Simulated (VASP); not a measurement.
A convergence study with VASP on Re (hcp): one setting is varied, all else stays as given below, so the limit is that of these other settings.

```
CELL_PARAMETERS angstrom
      1.38000    -2.39023     0.00000
      1.38000     2.39023     0.00000
      0.00000     0.00000     4.46000
ATOMIC_POSITIONS crystal
  Re 0.33333 0.66667 0.25000
  Re 0.66667 0.33333 0.75000
```

The numbers are results of PBEsol GGA, VASP's PBE PAW potentials (set 64) (plane waves; VASP), not measurements. The tightest run used: 550 eV cut-off, 19×19×10 Γ-centred mesh, tetrahedra with Blöchl corrections, potentials Re.

Task: The settings run are 3×3×2 mesh; 4×4×2 mesh; 5×5×3 mesh; 6×6×3 mesh; 7×7×4 mesh; 8×8×4 mesh; 9×9×5 mesh; 10×10×5 mesh; 11×11×6 mesh; 12×12×6 mesh; 13×13×7 mesh; 14×14×7 mesh; 15×15×8 mesh; 16×16×8 mesh; 17×17×9 mesh; 18×18×10 mesh; 19×19×10 mesh. From which on does the energy per atom stay within 0.005 eV/atom of the tightest run?

Result: From 9×9×5 mesh on: it is off by 0.0010 there and by no more than 0.005 in any finer run, while 8×8×4 mesh is off by 0.0060.
```tsv
setting	E (eV/atom)	pressure (GPa)	irreducible k-points	difference judged (eV/atom)
3×3×2 mesh	-13.0482	4.35	6	0.3187
4×4×2 mesh	-13.2728	-3.96	8	0.0941
5×5×3 mesh	-13.3901	-4.90	10	0.0232
6×6×3 mesh	-13.4110	-4.61	14	0.0441
7×7×4 mesh	-13.3624	-4.32	24	0.0045
8×8×4 mesh	-13.3609	-3.87	30	0.0060
9×9×5 mesh	-13.3679	-3.93	36	0.0010
10×10×5 mesh	-13.3691	-4.15	42	0.0023
11×11×6 mesh	-13.3657	-4.00	64	0.0012
12×12×6 mesh	-13.3647	-3.90	76	0.0022
13×13×7 mesh	-13.3683	-4.14	84	0.0014
14×14×7 mesh	-13.3693	-4.09	96	0.0024
15×15×8 mesh	-13.3672	-4.03	135	0.0003
16×16×8 mesh	-13.3669	-4.06	150	0.0000
17×17×9 mesh	-13.3678	-4.11	165	0.0009
18×18×10 mesh	-13.3667	-4.09	222	0.0002
19×19×10 mesh	-13.3669	-4.13	240	0.0000
```

The compound is Re in the hcp structure. The cell was not relaxed at this level.
